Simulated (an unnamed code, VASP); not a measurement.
**Two plane-wave programs on Be16B (a cell with a defect)**

```
CELL_PARAMETERS angstrom
-2.29000 -3.96640 0.00000
3.43500 -1.98320 0.00000
0.00000 0.00000 7.17686
ATOMIC_POSITIONS crystal
Be 0.74918 0.51846 0.99178
Be 0.50976 0.37135 0.24315
Be 0.78560 0.53289 0.50692
Be 0.48922 0.41444 0.75430
Be 0.43735 0.99884 0.94869
Be 0.26011 0.86250 0.23623
Be 0.55329 0.06872 0.46577
Be 0.08832 0.72576 0.77765
Be 0.23571 0.48687 0.01508
Be 0.00081 0.34091 0.25795
Be 0.28183 0.54211 0.50773
Be 0.04860 0.23924 0.76452
Be 0.95833 0.00578 0.01089
Be 0.75687 0.84239 0.24445
Be 0.03119 0.00814 0.50138
Be 0.71364 0.89932 0.73009
B 0.35282 0.97260 0.66951
```

Alike in both runs: functional PBE; dispersion D3(BJ); k mesh 4 × 4 × 3; occupations gaussian, width 0.15 eV; no spin polarisation.

The unnamed code relaxed the structure, and its values are those at the end. VASP's run is a single point on that final structure, the one shown.

```csv
,VASP,unnamed code
version,VASP 6.6.1,unnamed code
potentials or method,"VASP PAW PBE potentials, release 64 (Be, B)","scalar-relativistic, plane waves, PAW"
plane-wave cutoff (eV),520,420
valence electrons in the cell,35,35
```

```csv
,VASP,unnamed code,unnamed code less VASP
rms of the force components (eV/Å),0.007,0.003,-0.0034
dispersion energy (meV/atom),-354.2,-354.2,-0.06
```

Caveats: the k mesh is coarse (spacing up to 0.40 Å⁻¹), so the values aren't converged.

Run times:

|  | unnamed code | VASP |
| --- | --- | --- |
| wall time | 191 s | not given |
| run on | 1 thread | 1 core |
| processor | Intel Xeon Platinum 8488C (Sapphire Rapids) | Intel Xeon 6975P-C (Granite Rapids) |
| launch command | `dft run input.yaml --threads 1 --pin off --max-ram 3072MiB --backend cpu --events-out ev --progress --plain --runs-dir out` | `mpirun -np 1 vasp_std > vasp.out` |

Each time is that of a single run on a host shared with other jobs, which can slow it. The unnamed code's time covers its whole relaxation, of 29 steps. The unnamed code was a development build. These times show the scale of the cost.
